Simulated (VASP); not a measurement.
Input of a VASP 6.6.1 run:

The input POSCAR:

```
H4C3O                                   
1.0
   14.3087968257      0.0000000000      0.0000000000
    0.0000000000     14.8087968257      0.0000000000
    0.0000000000      0.0000000000     15.3087968257
  C               O               H             
     3     1     4
Selective dynamics
Direct
     0.5388529785000031    0.4989748381999988    0.4291853742999976   F   F   F
     0.5140593585947880    0.4717701949586311    0.5094894370951126   T   T   T
     0.4526496645521434    0.5273967203114389    0.5644673736381223   T   T   T
     0.4272999744682059    0.5067773820151120    0.6382764394429420   T   T   T
     0.5843651759539898    0.4586770506293754    0.3873775788331228   T   T   T
     0.5138099508504608    0.5632667374197824    0.4028953864932365   T   T   T
     0.5380715575118437    0.4078430314688203    0.5373602754004418   T   T   T
     0.4294404845202887    0.5923452862195779    0.5337557461715690   T   T   T
```

INCAR.step1

```
PREC = Accurate
ENCUT = 400
EDIFF = 1E-5
ISMEAR = 0
SIGMA = 0.01
LREAL = F
LASPH = T
NELM = 60
ALGO = Normal
ISIF = 2
LWAVE = T
LCHARG = F
NBANDS = 21
ISYM = 0
TIME = 0.4
GGA = PE
```

File INCAR.step2:

```
PREC = Accurate
ENCUT = 400
EDIFF = 1E-6
ISMEAR = 0
SIGMA = 0.01
LREAL = F
LASPH = T
NELM = 60
ALGO = Damped
ISIF = 2
LWAVE = F
LCHARG = F
GGA = PE
LHFCALC = T
HFSCREEN = 0.2
PRECFOCK = Fast
IVDW = 12
VDW_S6 = 1.0
VDW_S8 = 2.31
VDW_A1 = 0.383
VDW_A2 = 5.685
NBANDS = 21
ISYM = 0
TIME = 0.4
ISTART = 1
```

The input KPOINTS:

```
Automatic mesh
0
Gamma
  1 1 1
```

Potentials or basis: VASP PAW PBE potentials, release 64 (C, O, H).

Command:

```bash
$ cat potpaw_PBE.64/C/POTCAR potpaw_PBE.64/O/POTCAR potpaw_PBE.64/H/POTCAR > POTCAR
$ cp INCAR.step1 INCAR
$ mpirun -np 4 vasp_gam > vasp.out
$ cp INCAR.step2 INCAR
$ mpirun -np 4 vasp_gam > vasp.out
```

(1) Predict the dispersion energy per atom.

(2) What does it give for the largest force?

(3) Predict the gap between the frontier levels.

## Answers

(1) -0.010 eV.

(2) 1.171 eV/Å.

(3) 4.80 eV.

Caveat: the standard files for N, O and F lose accuracy on very short bonds; the PAW data sets were made with another functional, which shifts forces and pressure a little.

Time and hardware: the HSE06+D3(BJ) single point behind this (8 atoms in its input) took 99 s of wall time on 4 MPI ranks of Intel Xeon Platinum 8488C (Sapphire Rapids). The host was shared with other jobs.
